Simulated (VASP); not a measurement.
From VASP inputs to the unnamed code: LaScN$_{2}$ (ordered alloy on wurtzite lattice)

INCAR

```
NBANDS = 24
LCHARG = .FALSE.
LWAVE = .FALSE.
ISIF = 3
SIGMA = 0.02
GGA = PE
PREC = Accurate
NELM = 120
EDIFF = 1E-7
IBRION = 2
NSW = 40
ISMEAR = -1
LASPH = .TRUE.
LREAL = .FALSE.
EDIFFG = -5E-3
ENCUT = 600
```

KPOINTS

```
KPOINTS created by Atomic Simulation Environment
0
Gamma
6 6 4
0 0 0
```

POSCAR

```
Sc La N
 1.0000000000000000
     3.9716026689000001    0.0000000000000000    0.0000000000000000
    -1.9858013345000001    3.4395088050000000    0.0000000000000000
     0.0000000000000000    0.0000000000000000    6.4856271583999998
 Sc  La  N
   1   1   2
Cartesian
 -0.0000000002319135  2.2930058701146501  0.0000000000000000
  1.9858013346319132  1.1465029348853497  3.2428135791999999
 -0.0000000002319135  2.2930058701146501  2.4321101843999999
  1.9858013346319132  1.1465029348853497  5.6749237635999998
```

VASP ran with the recommended PBE PAW datasets (32 valence electrons in the cell).

Problem. Translate these files to an unnamed-code input.

Solution. 

```yaml
crystal:
  lattice:
    - [3.9716026689, 0.0, 0.0]
    - [-1.9858013345, 3.439508805, 0.0]
    - [0.0, 0.0, 6.4856271584]
  atoms:
    - { symbol: Sc, position: [0.3333333333, 0.6666666667, 0.0] }
    - { symbol: La, position: [0.6666666667, 0.3333333333, 0.5] }
    - { symbol: "N", position: [0.3333333333, 0.6666666667, 0.375] }
    - { symbol: "N", position: [0.6666666667, 0.3333333333, 0.875] }
kpoints:
  mp_grid: { grid: [6, 6, 4] }
hamiltonian:
  xc: pbe
scf:
  occupations: { method: fermi_dirac, width: 0.02 }
relax:
  f_tol: 0.005
  cell: {}
```

Other inputs would serve too.

```tsv
	VASP	unnamed code
relaxed cell vector lengths	3.835, 3.835, 5.715 Å	3.833, 3.833, 5.723 Å
relaxed cell volume	72.80 Å³	72.80 Å³
```

Datasets and cutoffs are each program's own. VASP's cell holds 32 valence electrons and the unnamed code's 32.

Run time: the PBE relaxation behind this (4 atoms in its input) took 32 s of wall time on one MPI rank of Intel Xeon 6975P-C. Launch command: `mpirun -np 1 vasp_std`. The host was shared, so the time is rough.
